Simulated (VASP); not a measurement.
A convergence study with VASP on Li (bcc): a few settings are varied, all else stays as given below, so the limit is that of these other settings.

```
Li
1.0
   -1.74500     1.74500     1.74500
    1.74500    -1.74500     1.74500
    1.74500     1.74500    -1.74500
Li
1
Cartesian
  0.00000   0.00000   0.00000
```

The numbers are results of PBE GGA, VASP's PBE PAW potentials (set 64) (plane waves; VASP), not measurements. E is the energy extrapolated to zero smearing, not the free energy, which depends far more on the width under Fermi-Dirac smearing (ISMEAR = -1); the pressure is not extrapolated. The last row used: 700 eV cut-off, 22×22×22 Γ-centred mesh, second-order Methfessel-Paxton smearing of 0.40 eV, potentials Li_sv.

```csv
setting,E (eV/atom),pressure (GPa),irreducible k-points
"ISMEAR = -1, SIGMA = 0.01, 8×8×8 mesh",-1.8902,-0.72,29
"ISMEAR = -1, SIGMA = 0.1, 8×8×8 mesh",-1.8934,-0.74,29
"ISMEAR = 0, SIGMA = 0.01, 8×8×8 mesh",-1.8899,-0.72,29
"ISMEAR = 0, SIGMA = 0.1, 8×8×8 mesh",-1.8907,-0.73,29
"ISMEAR = 1, SIGMA = 0.01, 8×8×8 mesh",-1.8899,-0.72,29
"ISMEAR = 1, SIGMA = 0.2, 8×8×8 mesh",-1.8911,-0.75,29
"ISMEAR = 2, SIGMA = 0.05, 8×8×8 mesh",-1.8901,-0.72,29
"ISMEAR = 2, SIGMA = 0.2, 8×8×8 mesh",-1.8906,-0.74,29
"ISMEAR = -1, SIGMA = 0.01, 16×16×16 mesh",-1.9025,-0.78,145
"ISMEAR = -1, SIGMA = 0.2, 16×16×16 mesh",-1.9034,-0.71,145
"ISMEAR = 0, SIGMA = 0.01, 16×16×16 mesh",-1.9025,-0.78,145
"ISMEAR = 0, SIGMA = 0.2, 16×16×16 mesh",-1.9033,-0.78,145
"ISMEAR = 1, SIGMA = 0.01, 16×16×16 mesh",-1.9025,-0.77,145
"ISMEAR = 1, SIGMA = 0.4, 16×16×16 mesh",-1.9033,-0.79,145
"ISMEAR = 2, SIGMA = 0.05, 16×16×16 mesh",-1.9025,-0.78,145
"ISMEAR = 2, SIGMA = 0.4, 16×16×16 mesh",-1.9035,-0.79,145
"ISMEAR = -1, SIGMA = 0.05, 22×22×22 mesh",-1.9030,-0.78,328
"ISMEAR = -1, SIGMA = 0.2, 22×22×22 mesh",-1.9032,-0.71,328
"ISMEAR = 0, SIGMA = 0.05, 22×22×22 mesh",-1.9030,-0.78,328
"ISMEAR = 0, SIGMA = 0.2, 22×22×22 mesh",-1.9030,-0.78,328
"ISMEAR = 1, SIGMA = 0.05, 22×22×22 mesh",-1.9030,-0.78,328
"ISMEAR = 1, SIGMA = 0.4, 22×22×22 mesh",-1.9027,-0.79,328
"ISMEAR = 2, SIGMA = 0.1, 22×22×22 mesh",-1.9030,-0.78,328
"ISMEAR = 2, SIGMA = 0.4, 22×22×22 mesh",-1.9029,-0.79,328
```

Left out are rungs that failed or repeat a setting and relaxations that didn't move; long series are thinned to 24 rows.

The compound is Li in the bcc structure. The cell was not relaxed at this level.
